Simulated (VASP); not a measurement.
These are optB86b-vdW, VASP's PBE PAW potentials (set 64) (plane waves; VASP) values and carry that method's errors.

Input for VASP

### INCAR
```
SYSTEM=Mg2Si
PREC=Accurate; ENCUT=520; LREAL=F
LASPH=T
EDIFF=1E-6; NELM=100; ALGO=Normal
ISMEAR=0; SIGMA=0.05
GGA=MK; LUSE_VDW=T; AGGAC=0.0
PARAM1=0.1234; PARAM2=1.0
IBRION=2; NSW=60; ISIF=3
EDIFFG=-0.02
LWAVE=F; LCHARG=F
```

### POSCAR
```
Mg2Si
1
    0.0000000000     3.1606069701     3.1606069701
    3.1606069701     0.0000000000     3.1606069701
    3.1606069701     3.1606069701    -0.0000000000
Mg Si
2 1
Direct
  0.2500000000   0.2500000000   0.2500000000
  0.7500000000   0.7500000000   0.7500000000
  0.0000000000   1.0000000000   1.0000000000
```

**KPOINTS**
```
Automatic mesh
0
Gamma
6 6 6
0 0 0
```

POTCAR, in this order: Mg Si (PBE.64 set). Program: vasp_std.

The resulting files:

**OSZICAR**
```
       N       E                     dE             d eps       ncg     rms          rms(c)
DAV:   1     0.974750083354E+01    0.97475E+01   -0.28253E+03   256   0.728E+02
DAV:   2    -0.508573955946E+01   -0.14833E+02   -0.13711E+02   352   0.653E+01
DAV:   3    -0.555672824625E+01   -0.47099E+00   -0.47099E+00   344   0.121E+01
DAV:   4    -0.556079010045E+01   -0.40619E-02   -0.40619E-02   408   0.110E+00
DAV:   5    -0.556079306948E+01   -0.29690E-05   -0.29690E-05   320   0.314E-02    0.349E+00
DAV:   6    -0.506698704535E+01    0.49381E+00   -0.12939E+00   280   0.482E+00    0.196E+00
DAV:   7    -0.500980206694E+01    0.57185E-01   -0.41982E-01   312   0.297E+00    0.959E-01
DAV:   8    -0.501378489816E+01   -0.39828E-02   -0.11617E-02   296   0.947E-01    0.210E-01
DAV:   9    -0.501379861899E+01   -0.13721E-04   -0.98147E-05   392   0.765E-02    0.138E-01
DAV:  10    -0.501388354753E+01   -0.84929E-04   -0.17347E-04   280   0.906E-02    0.373E-02
DAV:  11    -0.501387981666E+01    0.37309E-05   -0.63828E-06   344   0.131E-02    0.202E-02
DAV:  12    -0.501387888137E+01    0.93528E-06   -0.16066E-05   264   0.189E-02    0.377E-03
DAV:  13    -0.501387885421E+01    0.27159E-07   -0.10710E-06   216   0.584E-03
   1 F= -.50138789E+01 E0= -.50138750E+01  d E =-.501388E+01
       N       E                     dE             d eps       ncg     rms          rms(c)
DAV:   1    -0.501476916656E+01   -0.89029E-03   -0.97767E-03   288   0.549E-01    0.835E-02
DAV:   2    -0.501446621564E+01    0.30295E-03   -0.86172E-04   272   0.142E-01    0.438E-02
DAV:   3    -0.501441236945E+01    0.53846E-04   -0.27548E-04   296   0.747E-02    0.923E-03
DAV:   4    -0.501440900746E+01    0.33620E-05   -0.67071E-06   288   0.198E-02    0.628E-03
DAV:   5    -0.501440691278E+01    0.20947E-05   -0.49325E-07   136   0.726E-03    0.206E-03
DAV:   6    -0.501440702546E+01   -0.11268E-06   -0.47428E-08   152   0.174E-03
   2 F= -.50144070E+01 E0= -.50144044E+01  d E =-.528171E-03
```

**OUTCAR**
```
------------------------ aborting loop because EDIFF is reached ----------------------------------------
  FORCE on cell =-STRESS in cart. coord.  units (eV):
  Direction    XX          YY          ZZ          XY          YZ          ZX
  --------------------------------------------------------------------------------------
  Total       -0.0138310     -0.0138310     -0.0138310      0.0000000      0.0000000     -0.0000000
  in kB       -0.3482931     -0.3482931     -0.3482931      0.0000000      0.0000000     -0.0000000
  external PRESSURE =      -0.3482931 kB  Pullay stress =       0.0000000 kB
  volume of cell :       63.62
      direct lattice vectors                 reciprocal lattice vectors
    -0.000000000  3.168567191  3.168567191    -0.157800031  0.157800031  0.157800031
     3.168567191  0.000000000  3.168567191     0.157800031 -0.157800031  0.157800031
     3.168567191  3.168567191  0.000000000     0.157800031  0.157800031 -0.157800031
  FREE ENERGIE OF THE ION-ELECTRON SYSTEM (eV)
  ---------------------------------------------------
  free  energy   TOTEN  =        -5.0144070255 eV

  energy  without entropy=       -5.0144017693  energy(sigma->0) =       -5.01440440

 reached required accuracy - stopping structural energy minimisation
```
(Selected blocks of OUTCAR.)

File CONTCAR:
```
Mg2Si
   1.00000000000000
    -0.0000000000000000    3.1685671911169360    3.1685671911169360
     3.1685671911169360    0.0000000000000000    3.1685671911169360
     3.1685671911169360    3.1685671911169360    0.0000000000000000
  Mg              Si
     2     1
Direct
     0.2500000000000000    0.2500000000000000    0.2500000000000000
     0.7500000000000000    0.7500000000000000    0.7500000000000000
     1.0000000000000000    0.0000000000000000    0.0000000000000000
```

The compound is Mg2Si in the antifluorite structure. This run relaxes it. Symmetry was kept, so distortions that lower it aren't found.
